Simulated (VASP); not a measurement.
# Nickel with LDA: from relaxation to properties, part 3 of 5

How well does LDA reproduce what experiment finds for Nickel? The cell is relaxed first, and properties follow on it. Left out of this account: 1 further run (phonons: it ended without a result to show). The start is a cell from a database of measured crystal structures.

VASP 6.6.1, plane waves and PAW; the level of theory is named at each step.

Still holding for the runs below: The magnetic order is the only one that the search above brought to convergence with its moments; longer or canted patterns were not tried. The k-mesh is coarse for a metal.

So far, moment of the cell, from the last line of the log (μB): step 2 (magnetic order: ferromagnetic) 0.571; step 6 (relaxing cell and atoms (LDA)) 0.571. The relaxed cell has a = 3.420 Å (conventional setting).

### Step 7. Second relaxation

Level of this step: LDA, spin-polarised from a ferromagnetic start (one magnetic atom a cell); plane waves and PAW (Ni) (VASP).

The basis stayed that of the start cell while the cell moved. A rerun from the cell reached resets it; the error of the finite cutoff stays.

INCAR reads:

```
SYSTEM = Ni
PREC = Accurate
ENCUT = 400
EDIFF = 1E-06
NELM = 100
ISMEAR = 1
SIGMA = 0.2
LREAL = .FALSE.
ALGO = Normal
GGA = CA
NBANDS = 12
ISPIN = 2
MAGMOM = 0.58
LASPH = .TRUE.
LMAXMIX = 4
LORBIT = 11
LWAVE = .FALSE.
LCHARG = .FALSE.
KPAR = 4
IBRION = 2
NSW = 60
ISIF = 3
EDIFFG = -0.01
```

POSCAR reads:

```
Ni
1.0
    0.0000000000      1.7099876227      1.7099876227
    1.7099876227      0.0000000000      1.7099876227
    1.7099876227      1.7099876227      0.0000000000
Ni
1
Direct
    0.0000000000      0.0000000000      0.0000000000
```

KPOINTS reads:

```
Automatic mesh
0
Gamma
11 11 11
0 0 0
```

PAW data sets: Ni (LDA family, release 64).

Run with:

```bash
$ mpirun -np 4 vasp_std
```

What it wrote:

```text
[... set-up lines as in an earlier step ...]
 entering main loop
       N       E                     dE             d eps       ncg     rms          rms(c)
DAV:   1     0.248720429690E+02    0.24872E+02   -0.38552E+03  2864   0.905E+02
DAV:   2    -0.681752100236E+01   -0.31690E+02   -0.29716E+02  2920   0.155E+02
DAV:   3    -0.768922050995E+01   -0.87170E+00   -0.86822E+00  3056   0.282E+01
DAV:   4    -0.769593409078E+01   -0.67136E-02   -0.67124E-02  3088   0.223E+00
DAV:   5    -0.769605745433E+01   -0.12336E-03   -0.12336E-03  3200   0.285E-01    0.110E+01
DAV:   6    -0.689641590339E+01    0.79964E+00   -0.13937E+01  3436   0.508E+01    0.561E+00
DAV:   7    -0.661124639468E+01    0.28517E+00   -0.22310E+00  3368   0.190E+01    0.218E+00
DAV:   8    -0.658796605863E+01    0.23280E-01   -0.30521E-02  3848   0.158E+00    0.933E-01
DAV:   9    -0.658552609355E+01    0.24400E-02   -0.12471E-03  3948   0.252E-01    0.265E-01
DAV:  10    -0.658481849267E+01    0.70760E-03   -0.58724E-04  3820   0.155E-01    0.552E-02
DAV:  11    -0.658482979172E+01   -0.11299E-04   -0.72347E-06  3092   0.248E-02    0.231E-02
DAV:  12    -0.658482791613E+01    0.18756E-05   -0.78357E-06  2388   0.184E-02    0.502E-03
DAV:  13    -0.658482812493E+01   -0.20880E-06   -0.33218E-07  1576   0.394E-03
   1 F= -.65848281E+01 E0= -.65849166E+01  d E =-.658483E+01  mag=     0.5708
 curvature:   0.00 expect dE= 0.000E+00 dE for cont linesearch  0.000E+00
 trial: gam= 0.00000 g(F)=  0.293E-64 g(S)=  0.337E-04 ort = 0.000E+00 (trialstep = 0.100E+01)
 search vector abs. value=  0.337E-04
 bond charge predicted
       N       E                     dE             d eps       ncg     rms          rms(c)
DAV:   1    -0.658565957868E+01   -0.83166E-03   -0.11489E-02  3384   0.157E+00    0.241E-01
DAV:   2    -0.658505750617E+01    0.60207E-03   -0.10217E-02  3428   0.128E+00    0.112E-01
DAV:   3    -0.658484270593E+01    0.21480E-03   -0.13622E-03  3404   0.496E-01    0.393E-02
DAV:   4    -0.658482397684E+01    0.18729E-04   -0.12816E-05  3216   0.232E-02    0.218E-02
DAV:   5    -0.658482144673E+01    0.25301E-05   -0.47132E-06  2948   0.127E-02    0.368E-03
DAV:   6    -0.658482152183E+01   -0.75105E-07   -0.74751E-08  1452   0.269E-03
   2 F= -.65848215E+01 E0= -.65849257E+01  d E =0.660310E-05  mag=     0.5709
 trial-energy change:    0.000007  1 .order    0.000006   -0.000034    0.000045
 step:   0.4263(harm=  0.4263)  dis= 0.00000  next Energy=    -6.584835 (dE=-0.718E-05)
 bond charge predicted
       N       E                     dE             d eps       ncg     rms          rms(c)
DAV:   1    -0.658511173904E+01   -0.29029E-03   -0.37725E-03  3376   0.899E-01    0.138E-01
DAV:   2    -0.658491294830E+01    0.19879E-03   -0.33799E-03  3412   0.736E-01    0.647E-02
DAV:   3    -0.658484200255E+01    0.70946E-04   -0.45123E-04  3392   0.286E-01    0.228E-02
DAV:   4    -0.658483568153E+01    0.63210E-05   -0.42620E-06  2964   0.134E-02    0.125E-02
DAV:   5    -0.658483486683E+01    0.81470E-06   -0.15595E-06  1804   0.736E-03
   3 F= -.65848349E+01 E0= -.65849300E+01  d E =-.674190E-05  mag=     0.5709
 curvature:  -0.21 expect dE=-0.101E-06 dE for cont linesearch -0.101E-06
 trial: gam= 0.00000 g(F)=  0.411E-69 g(S)=  0.473E-06 ort =-0.399E-05 (trialstep = 0.885E+00)
 search vector abs. value=  0.473E-06
 reached required accuracy - stopping structural energy minimisation
```

Elapsed: 3.8 s, on 4 MPI ranks of Intel Xeon 6975P-C (Granite Rapids), shared host; peak memory 0.47 GiB.

Parts of OUTCAR (step 7):

```text
   ENCUT  =  400.0 eV  29.40 Ry    5.42 a.u.   3.94  3.94  3.94*2*pi/ulx,y,z

   NELECT =      10.0000    total number of electrons

 E-fermi :  10.2895

 spin component 1
 k-point     1 :       0.0000    0.0000    0.0000
  band No.  band energies     occupation
    ...
      2       7.7310      1.00000
      3       7.7310      1.00000
      4       7.7310      1.00000
      5       9.0316      1.00000
      6       9.0316      1.00000
      7      34.7956      0.00000
      8      39.2325      0.00000
      9      39.2325      0.00000
     10      39.2325      0.00000
     11      42.5204      0.00000
    ...

 k-point     2 :       0.0909    0.0000    0.0000
  band No.  band energies     occupation
    ...
      2       7.6367      1.00000
      3       7.8098      1.00000
      4       7.8098      1.00000
      5       8.9992      1.00000
      6       8.9992      1.00000
      7      33.6208      0.00000
      8      36.5420      0.00000
      9      38.6321      0.00000
     10      38.6321      0.00000
     11      43.4397      0.00000
    ...

  Total        0.0018072      0.0018072      0.0018072      0.0000000      0.0000000      0.0000000
  in kB        0.2898126      0.2898126      0.2898126      0.0000000      0.0000000      0.0000000
  external PRESSURE =       0.2898126 kB  Pullay stress =       0.0000000 kB

  FREE ENERGIE OF THE ION-ELECTRON SYSTEM (eV)
  ---------------------------------------------------
  free  energy   TOTEN  =        -6.5848348668 eV

  energy  without entropy=       -6.5851202034  energy(sigma->0) =       -6.58492998

[... 8 parts as in an earlier step ...]

[... 16 further parts left out ...]
```

CONTCAR:

```
Ni
   1.00000000000000
     0.0000000000000000    1.7094510754798642    1.7094510754798642
     1.7094510754798642   -0.0000000000000000    1.7094510754798642
     1.7094510754798642    1.7094510754798642   -0.0000000000000000
  Ni
     1
Direct
     0.0000000000000000    0.0000000000000000    0.0000000000000000
```

Little changed from the start: no atom moved by 0.005 Å and no cell edge by 0.1 %.

Numbers from this step:

- free energy (TOTEN): -6.585 eV
- energy at zero smearing: -6.585 eV
- Fermi energy: 10.29 eV
- pressure: 0.02898 GPa
- SCF cycles over all ionic steps: 24

It ends with forces that vanish by symmetry and a pressure of 0.03 GPa. The volume moved by only 0.09 %, so the volume is settled.

### Step 8. Single point with fields (LDA)

The relaxed cell gets a fresh self-consistent run, on a basis set for its own volume, to fix the density and to check the remaining stress.

Changes to INCAR since step 7:

```diff
@@ -17,7 +17,5 @@
 LWAVE = .FALSE.
-LCHARG = .FALSE.
-KPAR = 4
-IBRION = 2
-NSW = 60
-ISIF = 3
-EDIFFG = -0.01
+LCHARG = .TRUE.
+ISIF = 2
+LELF = .TRUE.
+LVHAR = .TRUE.
```

POSCAR reads:

```
Ni
1.0
    0.0000000000      1.7094510755      1.7094510755
    1.7094510755      0.0000000000      1.7094510755
    1.7094510755      1.7094510755      0.0000000000
Ni
1
Direct
    0.0000000000      0.0000000000      0.0000000000
```

KPOINTS is that of step 7.

Run with:

```bash
$ mpirun -np 4 vasp_std
```

What it wrote:

```text
[banner, memory and clock lines left out]
running    4 mpi-ranks, on    1 nodes
 distrk:  each k-point on    4 cores,    1 groups
 distr:  one band on    1 cores,    4 groups

 POSCAR found type information on POSCAR Ni
 POSCAR found :  1 types and       1 ions
 LDA part: xc-table for (Slater(with rela. corr.)+CA(PZ))
 , standard interpolation
 POSCAR, INCAR and KPOINTS ok, starting setup
 FFT: planning ... GRIDC
 FFT: planning ... GRID_SOFT
 FFT: planning ... GRID
 WAVECAR not read
 entering main loop
       N       E                     dE             d eps       ncg     rms          rms(c)
DAV:   1     0.252516699521E+02    0.25252E+02   -0.38036E+03  2812   0.899E+02
DAV:   2    -0.684942796398E+01   -0.32101E+02   -0.30303E+02  2900   0.156E+02
DAV:   3    -0.768940335948E+01   -0.83998E+00   -0.83407E+00  3056   0.282E+01
DAV:   4    -0.769579290417E+01   -0.63895E-02   -0.63884E-02  3104   0.216E+00
DAV:   5    -0.769591012652E+01   -0.11722E-03   -0.11722E-03  3160   0.282E-01    0.110E+01
DAV:   6    -0.689546905994E+01    0.80044E+00   -0.13910E+01  3428   0.508E+01    0.561E+00
DAV:   7    -0.661128597303E+01    0.28418E+00   -0.22241E+00  3376   0.190E+01    0.219E+00
DAV:   8    -0.658794237664E+01    0.23344E-01   -0.30656E-02  3864   0.159E+00    0.933E-01
DAV:   9    -0.658550813838E+01    0.24342E-02   -0.12382E-03  3952   0.251E-01    0.266E-01
DAV:  10    -0.658480207426E+01    0.70606E-03   -0.58412E-04  3776   0.154E-01    0.553E-02
DAV:  11    -0.658481344140E+01   -0.11367E-04   -0.72841E-06  3128   0.249E-02    0.230E-02
DAV:  12    -0.658481154188E+01    0.18995E-05   -0.78611E-06  2368   0.185E-02    0.504E-03
DAV:  13    -0.658481175204E+01   -0.21017E-06   -0.33252E-07  1604   0.394E-03
   1 F= -.65848118E+01 E0= -.65849068E+01  d E =0.285178E-03  mag=     0.5709
```

The job ended after 3.8 s (4 MPI ranks; peak memory 0.38 GiB).

From OUTCAR (step 8):

```text
   NELECT =      10.0000    total number of electrons

 E-fermi :  10.2895

 spin component 1
 k-point     1 :       0.0000    0.0000    0.0000
  band No.  band energies     occupation
    ...
      2       7.7309      1.00000
      3       7.7309      1.00000
      4       7.7309      1.00000
      5       9.0315      1.00000
      6       9.0315      1.00000
      7      34.7957      0.00000
      8      39.2324      0.00000
      9      39.2324      0.00000
     10      39.2324      0.00000
     11      42.5203      0.00000
    ...

 k-point     2 :       0.0909    0.0000    0.0000
  band No.  band energies     occupation
    ...
      2       7.6367      1.00000
      3       7.8097      1.00000
      4       7.8097      1.00000
      5       8.9991      1.00000
      6       8.9991      1.00000
      7      33.6207      0.00000
      8      36.5420      0.00000
      9      38.6320      0.00000
     10      38.6320      0.00000
     11      43.4397      0.00000
    ...

  Total       -0.0002171     -0.0002171     -0.0002171     -0.0000000     -0.0000000     -0.0000000
  in kB       -0.0348110     -0.0348110     -0.0348110     -0.0000000     -0.0000000     -0.0000000
  external PRESSURE =      -0.0348110 kB  Pullay stress =       0.0000000 kB

  FREE ENERGIE OF THE ION-ELECTRON SYSTEM (eV)
  ---------------------------------------------------
  free  energy   TOTEN  =        -6.5848117520 eV

  energy  without entropy=       -6.5850969301  energy(sigma->0) =       -6.58490681

[... 9 parts as in an earlier step ...]

[... 15 further parts left out ...]
```

With spin, VASP writes an ELF for each channel.

Numbers from this step:

```
SCF cycles : 13
pressure   : -0.003481 GPa
```

Valence electrons inside each PAW sphere by angular momentum. Sphere charges, by row:

```csv
atom,s (e),p (e),d (e),tot (e)
Ni1,0.537,0.577,8.367,9.481
```

Spin density in the ac plane of the conventional cell at fractional y = 0.000, with atoms of Ni within 0.2 Å of it.

Values in e/Å³, 14 rows by 14 columns, each cell a mean:
```
0.9 0.7 0.2 0.0 0.0 0.0 0.0 0.0 0.0 0.0 0.0 0.1 0.4 0.8
0.5 0.3 0.1 0.0 0.0 0.0 0.0 0.0 0.0 0.0 0.0 0.0 0.2 0.4
0.1 0.1 0.0 0.0 0.0 0.0 0.0 0.0 0.0 0.0 0.0 0.0 0.0 0.1
0.0 0.0 0.0 0.0 0.0 0.0 0.0 0.0 0.0 0.0 0.0 0.0 0.0 0.0
0.0 0.0 0.0 0.0 0.0 0.1 0.2 0.3 0.2 0.1 0.0 0.0 0.0 0.0
0.0 0.0 0.0 0.0 0.1 0.3 0.7 0.8 0.6 0.2 0.0 0.0 0.0 0.0
0.0 0.0 0.0 0.0 0.1 0.5 0.9 1.1 0.8 0.3 0.0 0.0 0.0 0.0
0.0 0.0 0.0 0.0 0.1 0.4 0.8 0.9 0.7 0.2 0.0 0.0 0.0 0.0
0.0 0.0 0.0 0.0 0.0 0.2 0.4 0.5 0.3 0.1 0.0 0.0 0.0 0.0
0.0 0.0 0.0 0.0 0.0 0.0 0.1 0.1 0.1 0.0 0.0 0.0 0.0 0.0
0.0 0.0 0.0 0.0 0.0 0.0 0.0 0.0 0.0 0.0 0.0 0.0 0.0 0.0
0.3 0.2 0.1 0.0 0.0 0.0 0.0 0.0 0.0 0.0 0.0 0.0 0.1 0.2
0.8 0.6 0.2 0.0 0.0 0.0 0.0 0.0 0.0 0.0 0.0 0.1 0.3 0.7
1.1 0.8 0.3 0.0 0.0 0.0 0.0 0.0 0.0 0.0 0.0 0.1 0.5 0.9
```
Columns run along a (3.4 Å), rows up along c (3.4 Å), edges of the conventional cell, whose origin can differ from the input's. Atoms in or near the plane, at fractional coordinates: Ni at (0.00, 0.00), Ni at (0.50, 0.50).

ELF of up spins in the ac plane of the conventional cell at fractional y = 0.000, with atoms of Ni within 0.2 Å of it. It is the smooth field of the valence electrons, not physical close to the nuclei.

Ten even steps from '0' (0.01) to '9' (0.24), each cell a mean:
```
00378999998610
12589999999841
56999988899986
88999877799998
89999532379999
99986200037899
99885100027899
99986100037899
99998411258999
88999865699998
77999988899987
23799998999953
00378999998620
00278999988510
```
Columns run along a (3.4 Å), rows up along c (3.4 Å), edges of the conventional cell, whose origin can differ from the input's. Atoms in or near the plane, at fractional coordinates: Ni at (0.00, 0.00), Ni at (0.50, 0.50).

Valence density in the ac plane of the conventional cell at fractional y = 0.000, with atoms of Ni within 0.2 Å of it. It is the smooth field of the valence electrons, not physical close to the nuclei.

Ten even steps from '0' (0 e/Å³) to '9' (13 e/Å³), each cell a mean:
```
86200000000037
43100000000013
10000000000000
00000000000000
00000122200000
00000367520000
00001489720000
00000378620000
00000134310000
00000001000000
00000000000000
22000000000012
75200000000036
97200000000148
```
Columns run along a (3.4 Å), rows up along c (3.4 Å), edges of the conventional cell, whose origin can differ from the input's. Atoms in or near the plane, at fractional coordinates: Ni at (0.00, 0.00), Ni at (0.50, 0.50).

In this run the pressure is 0.00 GPa, small enough to go on.

(Continued in part 4 of 5.)

[Lines on the potential files, build, host, timing and source positions are cut from VASP's logs without a mark.]

[Logs are printed without paths, hosts, clocks, repeated set-up lines and the standing remarks that a program may print on its own settings, such as how far it seeks lower states.]

[Hosts, paths, dates, database ids (printed as entryN), source tags and the programs' standing remarks are cut or masked in the printed files.]

[A measured line is paired with the nearest computed mode of its activity, which favours agreement.]

[In band tables of VASP the shares of atoms and orbitals are scaled to a sum of 1 inside the atoms' spheres.]
